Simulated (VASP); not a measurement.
Clamped-ion elastic constants (GPa) of a crystal from PBEsol GGA, VASP's PBE PAW potentials (set 64) (VASP 6.6.1):

```
       xx     yy     zz    yz    xz    xy
--  -----  -----  -----  ----  ----  ----
xx  172.1   98.1   37.4   0.0   0.0   0.0
yy   98.1  172.1   37.4   0.0   0.0   0.0
zz   37.4   37.4  200.5   0.0   0.0   0.0
yz    0.0    0.0    0.0  16.6   0.0   0.0
xz    0.0    0.0    0.0   0.0  16.6   0.0
xy    0.0    0.0    0.0   0.0   0.0  37.0
```

Finite-difference elastic constants of metals are sensitive to mesh and smearing; shear constants can be off by tens of GPa.

Problem. Work out the Voigt, Reuss and Hill moduli, Young's modulus and Poisson's ratio.

Solution. All eigenvalues are positive (smallest 16.6 GPa), so the crystal is stable against small homogeneous strains with the ions clamped. It is not dynamically stable: two optical modes at Γ are imaginary (164i cm⁻¹). K_V = (C11+C22+C33+2(C12+C13+C23))/9 = (544.7 + 2×172.9)/9 = 98.9 GPa; G_V = (544.7 − 172.9 + 3×70.2)/15 = 38.8 GPa. From the compliances, K_R = 98.5 GPa and G_R = 26.9 GPa. Hill: K = 98.7 GPa, G = 32.8 GPa, E = 9KG/(3K+G) = 88.7 GPa, ν = (3K−2G)/(2(3K+G)) = 0.350. K/G = 3.01, above Pugh's 1.75; universal anisotropy A^U = 2.23.

Problem. With a density of 3.67 g/cm³, what are the mean sound speeds?

Solution. v_l = √((K+4G/3)/ρ) = 6.23 km/s and v_t = √(G/ρ) = 2.99 km/s. The crystal is P (relaxed from the hcp structure, space group P6_3/mmc), hexagonal.

The structure was generated: P was put into the hcp type (P6_3/mmc), which need not be its known phase. It was relaxed first within that symmetry, with a stress of about 2.1 GPa left along c.
